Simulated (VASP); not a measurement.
A convergence study with VASP on TiO2 (rutile): a few settings are varied, all else stays as given below, so the limit is that of these other settings. The cell's lengths are 1 % over those of the tabulated start and one atom is moved, so it is off equilibrium.

```xyz
6
Lattice="4.6359 0.0000 0.0000 0.0000 4.6359 0.0000 0.0000 0.0000 2.9896" Properties=species:S:1:pos:R:3 pbc="T T T"
Ti     0.0000     0.0000     0.0000
Ti     2.3180     2.3180     1.4948
O      1.4139     1.4139     0.0000
O      3.7319     0.9040     1.4948
O      0.9040     3.7319     1.4948
O      3.2826     3.2220     0.0000
```

Computed with PBE GGA, VASP's PBE PAW potentials (set 64) (plane waves; VASP). The last row used: 700 eV cut-off, 4×4×6 Γ-centred mesh, Gaussian smearing of 0.050 eV, potentials Ti_sv O.

| setting | E (eV/atom) | pressure (GPa) | largest force (eV/Å) | electronic steps |
|---|---|---|---|---|
| ALGO = Normal, EDIFF = 1E-2 | -8.9456 | -2.61 | 0.749 | 11 |
| ALGO = Normal, EDIFF = 1E-3 | -8.9455 | -2.28 | 0.737 | 12 |
| ALGO = Normal, EDIFF = 1E-4 | -8.9455 | -1.76 | 0.735 | 13 |
| ALGO = Normal, EDIFF = 1E-5 | -8.9455 | -1.70 | 0.735 | 14 |
| ALGO = Normal, EDIFF = 1E-6 | -8.9455 | -1.68 | 0.736 | 16 |
| ALGO = Normal, EDIFF = 1E-7 | -8.9455 | -1.66 | 0.736 | 18 |
| ALGO = Normal, EDIFF = 1E-8 | -8.9455 | -1.66 | 0.736 | 19 |
| ALGO = Normal, EDIFF = 1E-9 | -8.9455 | -1.66 | 0.736 | 23 |
| ALGO = Fast, EDIFF = 1E-2 | -8.9456 | -8.08 | 0.735 | 12 |
| ALGO = Fast, EDIFF = 1E-3 | -8.9456 | -5.07 | 0.741 | 16 |
| ALGO = Fast, EDIFF = 1E-4 | -8.9455 | -1.73 | 0.737 | 19 |
| ALGO = Fast, EDIFF = 1E-5 | -8.9455 | -1.44 | 0.737 | 20 |
| ALGO = Fast, EDIFF = 1E-6 | -8.9455 | -1.60 | 0.736 | 23 |
| ALGO = Fast, EDIFF = 1E-7 | -8.9455 | -1.66 | 0.736 | 26 |
| ALGO = Fast, EDIFF = 1E-8 | -8.9455 | -1.66 | 0.736 | 29 |
| ALGO = All, EDIFF = 1E-3 | -8.9454 | -0.90 | 0.739 | 20 |
| ALGO = All, EDIFF = 1E-4 | -8.9455 | -1.83 | 0.739 | 23 |
| ALGO = All, EDIFF = 1E-5 | -8.9455 | -1.71 | 0.735 | 27 |
| ALGO = All, EDIFF = 1E-6 | -8.9455 | -1.65 | 0.736 | 30 |
| ALGO = All, EDIFF = 1E-7 | -8.9455 | -1.66 | 0.736 | 34 |
| ALGO = All, EDIFF = 1E-8 | -8.9455 | -1.66 | 0.736 | 37 |
| ALGO = All, EDIFF = 1E-9 | -8.9455 | -1.66 | 0.736 | 38 |

Left out are rungs that failed or repeat a setting and relaxations that didn't move; long series are thinned to 24 rows.

The compound is TiO2 in the rutile structure. The cell was not relaxed at this level, it is distorted from the ideal structure.
